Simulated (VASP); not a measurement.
# CoP (P4/mmm) in VASP: a series of runs

Runs on CoP. Level: PBE. Tasks: single point.

Everything below comes from runs of VASP 6.6.1. Logs are shortened: lines on timing, memory, paths and dates and some standing lists are left out, and cuts for length are marked.

### Step 1. The cell of the first run

The structure is tetragonal, space group P4/mmm (No. 123). The conventional cell has a = 2.739 Å, b = 2.739 Å, c = 2.960 Å, α = 90.00°, β = 90.00°, γ = 90.00°. Co (site symmetry 4/mmm) has 8 P at 2.44 Å and 6 Co at 2.74 to 2.96 Å within 3.2 Å. P (site symmetry 4/mmm) has 8 Co at 2.44 Å and 6 P at 2.74 to 2.96 Å within 3.2 Å.

### Step 2. Single point, PBE

INCAR

```
PREC = Accurate
ENCUT = 600
EDIFF = 1E-6
ISMEAR = -1
SIGMA = 0.05
LREAL = False
LASPH = True
NELM = 120
ALGO = Normal
ISIF = 2
LWAVE = False
LCHARG = False
GGA = PE
NBANDS = 14
GGA_COMPAT = False
```

KPOINTS

```
Automatic mesh
0
Gamma
  10 10 9
```

POSCAR

```
CoP
1.0
    2.7391100000      0.0000000000      0.0000000000
    0.0000000000      2.7391100000      0.0000000000
    0.0000000000      0.0000000000      2.9604200000
Co P
1 1
Direct
    0.0000000000      0.0000000000      0.0000000000
    0.5000000000      0.5000000000      0.5000000000
```

Potentials or basis: VASP PAW PBE potentials, release 64 (Co, P).

On the command line:

```sh
$ cat potpaw_PBE.64/Co/POTCAR potpaw_PBE.64/P/POTCAR > POTCAR
$ mpirun -np 1 vasp_std > vasp.out
```

OUTCAR:

```text
PREC = Accurate
   ENCUT = 600
   EDIFF = 1E-6
   ISMEAR = -1
   LREAL = False
   LASPH = True
   NELM = 120
   ISIF = 2
   GGA = PE

 ion  position               nearest neighbor table
   1  0.000  0.000  0.000-   2 2.44   2 2.44   2 2.44   2 2.44   2 2.44   2 2.44   2 2.44   2 2.44

   2  0.500  0.500  0.500-   1 2.44   1 2.44   1 2.44   1 2.44   1 2.44   1 2.44   1 2.44   1 2.44

  LATTYP: Found a simple tetragonal cell.
 ALAT       =     2.7391100000
 C/A-ratio  =     1.0807963171

  Lattice vectors:

 A1 = (   2.7391100000,   0.0000000000,   0.0000000000)
 A2 = (   0.0000000000,   2.7391100000,   0.0000000000)
 A3 = (   0.0000000000,   0.0000000000,   2.9604200000)

Analysis of symmetry for initial positions (statically):
=====================================================================
 Subroutine PRICEL returns:
 Original cell was already a primitive cell.

 Routine SETGRP: Setting up the symmetry group for a
 simple tetragonal supercell.

 Subroutine GETGRP returns: Found 16 space group operations
 (whereof 16 operations were pure point group operations)
 out of a pool of 16 trial point group operations.

The static configuration has the point symmetry D_4h.

Analysis of symmetry for dynamics (positions and initial velocities):
=====================================================================
 Subroutine PRICEL returns:
 Original cell was already a primitive cell.

 Routine SETGRP: Setting up the symmetry group for a
 simple tetragonal supercell.

 Subroutine GETGRP returns: Found 16 space group operations
 (whereof 16 operations were pure point group operations)
 out of a pool of 16 trial point group operations.

The dynamic configuration has the point symmetry D_4h.

 Subroutine INISYM returns: Found 16 space group operations
 (whereof 16 operations are pure point group operations),
 and found     1 'primitive' translations

----------------------------------------------------------------------------------------

                                     Primitive cell

  volume of cell :      22.2112

  direct lattice vectors                    reciprocal lattice vectors
     2.739110000  0.000000000  0.000000000     0.365082089  0.000000000  0.000000000
     0.000000000  2.739110000  0.000000000     0.000000000  0.365082089  0.000000000
     0.000000000  0.000000000  2.960420000     0.000000000  0.000000000  0.337789908

  length of vectors
     2.739110000  2.739110000  2.960420000     0.365082089  0.365082089  0.337789908

  position of ions in fractional coordinates (direct lattice)
     0.000000000  0.000000000  0.000000000
     0.500000000  0.500000000  0.500000000

  ion indices of the primitive-cell ions
   primitive index   ion index
                 1           1
                 2           2

----------------------------------------------------------------------------------------

 KPOINTS: Automatic mesh

Automatic generation of k-mesh.
 Grid dimensions read from file:
 generate k-points for:   10   10    9

 Generating k-lattice:

  Cartesian coordinates                     Fractional coordinates (reciprocal lattice)
     0.036508209  0.000000000  0.000000000     0.100000000  0.000000000  0.000000000
     0.000000000  0.036508209  0.000000000     0.000000000  0.100000000  0.000000000
     0.000000000  0.000000000  0.037532212     0.000000000  0.000000000  0.111111111

  Length of vectors
     0.036508209  0.036508209  0.037532212

  Shift w.r.t. Gamma in fractional coordinates (k-lattice)
     0.000000000  0.000000000  0.000000000

 Subroutine IBZKPT returns following result:
 ===========================================

 Found    105 irreducible k-points:

 Following reciprocal coordinates:
            Coordinates               Weight
  0.000000  0.000000  0.000000      1.000000
  0.100000  0.000000  0.000000      4.000000
  0.200000  0.000000  0.000000      4.000000
  0.300000  0.000000  0.000000      4.000000
  0.400000  0.000000  0.000000      4.000000
  0.500000  0.000000  0.000000      2.000000
[... 16 lines left out ...]
  0.100000  0.000000  0.111111      8.000000
  0.200000  0.000000  0.111111      8.000000
 [... further k-points ...]
   k-points           NKPTS =    105   k-points in BZ     NKDIM =    105   number of bands    NBANDS=     14
   number of dos      NEDOS =    301   number of ions     NIONS =      2
   total plane-waves  NPLWV =  13824
   dimension x,y,z NGX =    24 NGY =   24 NGZ =   24
   dimension x,y,z NGXF=    48 NGYF=   48 NGZF=   48
   ions per type =               1   1
   NGX,Y,Z   is equivalent  to a cutoff of  14.57, 14.57, 13.48 a.u.
   NGXF,Y,Z  is equivalent  to a cutoff of  29.13, 29.13, 26.95 a.u.
 SYSTEM =  unknown system
   PREC   = accura    normal or accurate (medium, high low for compatibility)
   ISTART =      0    job   : 0-new  1-cont  2-samecut
   ICHARG =      2    charge: 1-file 2-atom 10-const
   ISPIN  =      1    spin polarized calculation?
   LNONCOLLINEAR =      F non collinear calculations
   LSORBIT =      F    spin-orbit coupling
   LASPH  =      T    aspherical Exc in radial PAW
   ENCUT  =  600.0 eV  44.10 Ry    6.64 a.u.   5.47  5.47  5.91*2*pi/ulx,y,z
   NELM   =    120;   NELMIN=  2; NELMDL= -5     # of ELM steps
   EDIFF  = 0.1E-05   stopping-criterion for ELM
   LREAL  =      F    real-space projection
   EDIFFG = 0.1E-04   stopping-criterion for IOM
   NSW    =      0    number of steps for IOM
   IBRION =     -1    ionic relax: 0-MD 1-quasi-New 2-CG
   NFREE  =      0    steps in history (QN), initial steepest desc. (CG)
   ISIF   =      2    stress and relaxation
   ISYM   =      2    0-nonsym 1-usesym 2-fastsym
   POTIM  = 0.5000    time-step for ionic-motion
   TEBEG  =    0.0;   TEEND  =   0.0 temperature during run
   PSTRESS=    0.0 pullay stress
   NELECT =      14.0000    total number of electrons
   NUPDOWN=      -1.0000    fix difference up-down
   EMIN   =  10.00;   EMAX   =-10.00  energy-range for DOS
   EFERMI =   0.00;   METHOD = LEGACY
   ISMEAR =    -1;   SIGMA  =   0.05  broadening in eV -4-tet -1-fermi 0-gaus
   EFERMI_NEDOS =   21; number of points for ismear=-14 and -15
   IALGO  =     38    algorithm
   IMIX   =      4    mixing-type and parameters
     AMIX     =   0.40;   BMIX     =  1.00
     AMIX_MAG =   1.60;   BMIX_MAG =  1.00
  volume/ion in A,a.u.               =      11.11        74.94
  Fermi-wavevector in a.u.,A,eV,Ry     =   1.403654  2.652522 26.806807  1.970245
  Thomas-Fermi vector in A             =   2.526294
   LORBIT       =      0    0 simple, 1 ext, 2 COOP (PROOUT), +10 PAW based schemes
   GGA     = PE    functional components
   LHFCALC =     F    Hartree Fock is set to
   AEXX    =    0.0000 exact exchange contribution
   IVDW    =     0    specifies the selected vdW correction
   LEPSILON=     F    determine dielectric tensor
   LRPA    =     F    only Hartree local field effects (RPA)
 non-spin polarized calculation
  energy-cutoff  :      600.00
  volume of cell :       22.21
 maximum number of plane-waves:       764
 NGX is ok and might be reduce to    24
   NGX = 11   NGY = 11   NGZ = 11

 number of electron      14.0000003 magnetization

 Free energy of the ion-electron system (eV)
  ---------------------------------------------------
  ext. energy  EPLUGINS =         0.00000000
  ---------------------------------------------------
  free energy    TOTEN  =       -12.57025208 eV

  energy without entropy =      -12.54759130  energy(sigma->0) =      -12.55892169

 E-fermi :  12.0947     XC(G=0): -12.9792

 val. band max:       12.0936363675   @ k =   0.4000   0.3000   0.4444
 cond. band min:      12.1100370832   @ k =   0.1000   0.0000   0.0000
 fundamental gap:      0.0164007157
 Fermi energy:        12.0947174134

 k-point     1 :       0.0000    0.0000    0.0000
  band No.  band energies     occupation
      1      -3.5773      2.00000
      2       8.6102      2.00000
      3       8.7502      2.00000
      4      10.9312      2.00000
      5      10.9312      2.00000
      6      11.1878      2.00000
      7      11.3249      2.00000
      8      13.5231      0.00000
      9      13.5231      0.00000
     10      18.5948      0.00000
     11      19.5095      0.00000
     12      21.0330      0.00000
     13      30.0512      0.00000
     14      30.0512      0.00000

 k-point     2 :       0.1000    0.0000    0.0000
  band No.  band energies     occupation
      1      -3.3916      2.00000
      2       8.4910      2.00000
      3       8.7288      2.00000
      4      10.2944      2.00000
      5      10.9490      2.00000
      6      10.9501      2.00000
      7      12.1100      0.84799
      8      12.6494      0.00003
      9      13.8969      0.00000
     10      18.6053      0.00000
     11      19.9701      0.00000
     12      22.0900      0.00000
     13      28.0535      0.00000
     14      29.6889      0.00000

 k-point     3 :       0.2000    0.0000    0.0000
  band No.  band energies     occupation
      1      -2.8439      2.00000
      2       7.4827      2.00000
      3       8.9204      2.00000
      4       9.6489      2.00000
      5      10.4962      2.00000
      6      10.9960      2.00000
      7      11.7177      1.99894
      8      13.2066      0.00000
      9      14.7608      0.00000
     10      18.5992      0.00000
     11      20.2876      0.00000
     12      24.8857      0.00000
     13      25.3204      0.00000
     14      27.1344      0.00000
[... 324 lines left out ...]
 k-point    23 :       0.1000    0.0000    0.1111
  band No.  band energies     occupation
      1      -3.2072      2.00000
      2       8.0584      2.00000
      3       8.6479      2.00000
      4      10.0954      2.00000
      5      10.6679      2.00000
      6      11.0424      2.00000
      7      11.6949      1.99933
      8      13.0552      0.00000
      9      14.2571      0.00000
     10      19.7947      0.00000
     11      20.0078      0.00000
     12      22.1953      0.00000
     13      26.5513      0.00000
     14      28.2592      0.00000

 k-point    24 :       0.2000    0.0000    0.1111
  band No.  band energies     occupation
      1      -2.6660      2.00000
      2       7.5718      2.00000
      3       8.3171      2.00000
      4       9.6440      2.00000
      5      10.4683      2.00000
      6      10.9062      2.00000
      7      11.9494      1.89626
      8      12.6300      0.00004
      9      15.0168      0.00000
     10      19.7779      0.00000
     11      20.4996      0.00000
     12      23.8071      0.00000
     13      25.1550      0.00000
     14      26.9853      0.00000

 [... further k-points ...]

------------------------ aborting loop because EDIFF is reached ----------------------------------------

  FORCE on cell =-STRESS in cart. coord.  units (eV):
  Direction    XX          YY          ZZ          XY          YZ          ZX
  --------------------------------------------------------------------------------------
  -------------------------------------------------------------------------------------
  Total       -0.0714997     -0.0714997     -0.4280404      0.0000000      0.0000000     -0.0000000
  in kB       -5.1575410     -5.1575410    -30.8761481      0.0000000      0.0000000     -0.0000000
  external PRESSURE =     -13.7304100 kB  Pullay stress =       0.0000000 kB

 VOLUME and BASIS-vectors are now :
 -----------------------------------------------------------------------------
  energy-cutoff  :      600.00
  volume of cell :       22.21
      direct lattice vectors                 reciprocal lattice vectors
     2.739110000  0.000000000  0.000000000     0.365082089  0.000000000  0.000000000
     0.000000000  2.739110000  0.000000000     0.000000000  0.365082089  0.000000000
     0.000000000  0.000000000  2.960420000     0.000000000  0.000000000  0.337789908

 POSITION                                       TOTAL-FORCE (eV/Angst)
 -----------------------------------------------------------------------------------
      0.00000      0.00000      0.00000         0.000000      0.000000      0.000000
      1.36956      1.36956      1.48021         0.000000      0.000000      0.000000
 -----------------------------------------------------------------------------------
    total drift:                                0.000000      0.000000      0.000000

  FREE ENERGIE OF THE ION-ELECTRON SYSTEM (eV)
  ---------------------------------------------------
  free  energy   TOTEN  =       -12.5702520782 eV

  energy  without entropy=      -12.5475913024  energy(sigma->0) =      -12.55892169
```

Wall time 22 s (1 thread of Intel Xeon (Emerald Rapids), shared host); peak memory 0.17 GiB.

Results:

```yaml
Free_energy: -12.5703 eV
Pressure: -1.4 GPa
Band_gap_on_the_k_mesh: zero (bands 7 and 8 overlap by 1.44 eV)
```

Stress tensor (GPa, compression positive):
```
-0.52  0.00  0.00
 0.00 -0.52  0.00
 0.00  0.00 -3.09
```

Caveat: the run has no spin polarisation. Spin polarisation is off, so any magnetic state and its effect on volume and gap are missing.

### Step 3. Single point, PBE, collinear spin, ferromagnetic start

INCAR

```
ALGO = Normal ; EDIFF = 1E-6
ENCUT = 600 ; GGA = PE
GGA_COMPAT = False ; ISIF = 2
ISMEAR = -1 ; ISPIN = 2
LASPH = True ; LCHARG = False
LMAXMIX = 4 ; LORBIT = 11
LREAL = False ; LWAVE = False
MAGMOM = 0.2 0 ; NBANDS = 18
NELM = 200 ; PREC = Accurate
SIGMA = 0.05
```

KPOINTS

```
k-points
0
Gamma
  10 10 9
```

POSCAR is that of step 2.

Potentials or basis: VASP PAW PBE potentials, release 64 (Co, P).

On the command line:

```sh
$ cat potpaw_PBE.64/Co/POTCAR potpaw_PBE.64/P/POTCAR > POTCAR
$ mpirun -np 1 vasp_std > vasp.out
```

OUTCAR:

```text
EDIFF = 1E-6
   ENCUT = 600
   GGA = PE
   ISIF = 2
   ISMEAR = -1
   ISPIN = 2
   LASPH = True
   LORBIT = 11
   LREAL = False
   NELM = 200
   PREC = Accurate

 ion  position               nearest neighbor table
   1  0.000  0.000  0.000-   2 2.44   2 2.44   2 2.44   2 2.44   2 2.44   2 2.44   2 2.44   2 2.44

   2  0.500  0.500  0.500-   1 2.44   1 2.44   1 2.44   1 2.44   1 2.44   1 2.44   1 2.44   1 2.44

  LATTYP: Found a simple tetragonal cell.
 ALAT       =     2.7391100000
 C/A-ratio  =     1.0807963171

  Lattice vectors:

[... 1223 lines left out ...]
  external PRESSURE =      -3.8395554 kB  Pullay stress =       0.0000000 kB

 VOLUME and BASIS-vectors are now :
 -----------------------------------------------------------------------------
  energy-cutoff  :      600.00
  volume of cell :       22.21
      direct lattice vectors                 reciprocal lattice vectors
     2.739110000  0.000000000  0.000000000     0.365082089  0.000000000  0.000000000
     0.000000000  2.739110000  0.000000000     0.000000000  0.365082089  0.000000000
     0.000000000  0.000000000  2.960420000     0.000000000  0.000000000  0.337789908

 POSITION                                       TOTAL-FORCE (eV/Angst)
 -----------------------------------------------------------------------------------
      0.00000      0.00000      0.00000         0.000000      0.000000      0.000000
      1.36956      1.36956      1.48021         0.000000      0.000000      0.000000
 -----------------------------------------------------------------------------------
    total drift:                                0.000000      0.000000      0.000000

  FREE ENERGIE OF THE ION-ELECTRON SYSTEM (eV)
  ---------------------------------------------------
  free  energy   TOTEN  =       -12.5799960556 eV

  energy  without entropy=      -12.5615980646  energy(sigma->0) =      -12.57079706

 total charge

# of ion       s       p       d       tot
------------------------------------------
    1        0.392   0.510   7.511   8.413
    2        1.074   1.310   0.000   2.384
--------------------------------------------------
tot          1.465   1.821   7.511  10.797

 magnetization (x)

# of ion       s       p       d       tot
------------------------------------------
    1       -0.000  -0.002   0.409   0.407
    2        0.006   0.003   0.000   0.010
--------------------------------------------------
tot          0.006   0.001   0.409   0.416
```

stdout:

```text
POSCAR found type information on POSCAR CoP
 POSCAR found :  2 types and       2 ions
 scaLAPACK will be used
 LDA part: xc-table for (Slater+PW92), standard interpolation
 POSCAR, INCAR and KPOINTS ok, starting setup
 FFT: planning ... GRIDC
 FFT: planning ... GRID_SOFT
 FFT: planning ... GRID
 WAVECAR not read
 entering main loop
```

Run time: 64 s. Hardware: 1 thread of Intel Xeon (Emerald Rapids), shared host; peak memory 0.21 GiB.

Results:

| Quantity | Value |
| --- | --- |
| Free energy | -12.5800 eV |
| Pressure | -0.4 GPa |
| Net moment | 0.40 μB per cell |
| Site moments | Co +0.41; P +0.01 μB |
| Valence electrons inside the program's atomic spheres | Co 8.41; P 2.38 |

Stress tensor (GPa, compression positive):
```
-0.28  0.00  0.00
 0.00 -0.28  0.00
 0.00  0.00 -0.59
```

Levels at points of the mesh, in eV from the Fermi level:
Spin up:
```
           k point  band 3  band 4  band 5  band 6  band 7  band 8  band 9  band 10  band 11  band 12
(0.00, 0.00, 0.00)   -3.73   -1.45   -1.45   -1.20   -0.85    1.35    1.35     6.33     7.23     8.82
(0.50, 0.00, 0.00)   -3.54   -2.93   -2.62   -1.26   -0.46    4.26    5.27     6.14     7.56     9.47
(0.50, 0.50, 0.00)   -6.15   -3.64   -2.42   -2.42   -0.74   -0.12    2.26     3.17    11.62    12.43
```
Spin down:
```
           k point  band 4  band 5  band 6  band 7  band 8  band 9  band 10  band 11
(0.00, 0.00, 0.00)   -1.11   -1.11   -0.93   -0.86    1.35    1.35     6.47     7.41
(0.50, 0.00, 0.00)   -2.49   -2.42   -0.92    0.16    4.39    5.35     6.13     7.56
(0.50, 0.50, 0.00)   -3.43   -2.13   -2.13    0.00    0.12    2.53     3.15    11.64
```

### Step 4. Single point, PBE, collinear spin, ferromagnetic start

INCAR

```
  ALGO = Normal
  EDIFF = 1E-6
  ENCUT = 600
  GGA = PE
  GGA_COMPAT = False
  ISIF = 2
  ISMEAR = -1
  ISPIN = 2
  LASPH = True
  LCHARG = False
  LMAXMIX = 4
  LORBIT = 11
  LREAL = False
  LWAVE = False
  MAGMOM = 3.5 0
  NBANDS = 18
  NELM = 200
  PREC = Accurate
  SIGMA = 0.05
```

KPOINTS is that of step 3.

POSCAR is that of step 3.

On the command line:

```sh
$ cat potpaw_PBE.64/Co/POTCAR potpaw_PBE.64/P/POTCAR > POTCAR
$ mpirun -np 1 vasp_std > vasp.out
```

It took 67 s on 1 thread of Intel Xeon (Emerald Rapids), shared host; peak memory 0.21 GiB.

It converged, with:

```yaml
Free_energy: -12.5800 eV
Pressure: -0.4 GPa
Net_moment: 0.40 μB per cell
Site_moments: Co +0.41; P +0.01 μB
Valence_electrons_inside_the_program's_atomic_spheres: Co 8.41; P 2.38
```

Stress tensor (GPa, compression positive):
```
-0.26  0.00  0.00
 0.00 -0.26  0.00
 0.00  0.00 -0.58
```

Levels at points of the mesh, in eV from the Fermi level:
Spin up:
| k point | band 3 | band 4 | band 5 | band 6 | band 7 | band 8 | band 9 | band 10 | band 11 | band 12 |
| --- | --- | --- | --- | --- | --- | --- | --- | --- | --- | --- |
| (0.00, 0.00, 0.00) | -3.73 | -1.45 | -1.45 | -1.20 | -0.85 | 1.35 | 1.35 | 6.33 | 7.23 | 8.82 |
| (0.50, 0.00, 0.00) | -3.54 | -2.93 | -2.62 | -1.26 | -0.46 | 4.26 | 5.27 | 6.14 | 7.56 | 9.47 |
| (0.50, 0.50, 0.00) | -6.15 | -3.64 | -2.42 | -2.42 | -0.74 | -0.12 | 2.26 | 3.17 | 11.62 | 12.43 |
Spin down:
```tsv
k point	band 4	band 5	band 6	band 7	band 8	band 9	band 10	band 11
(0.00, 0.00, 0.00)	-1.11	-1.11	-0.93	-0.86	1.35	1.35	6.47	7.41
(0.50, 0.00, 0.00)	-2.49	-2.42	-0.92	0.16	4.39	5.35	6.13	7.56
(0.50, 0.50, 0.00)	-3.43	-2.13	-2.13	0.00	0.12	2.53	3.15	11.64
```
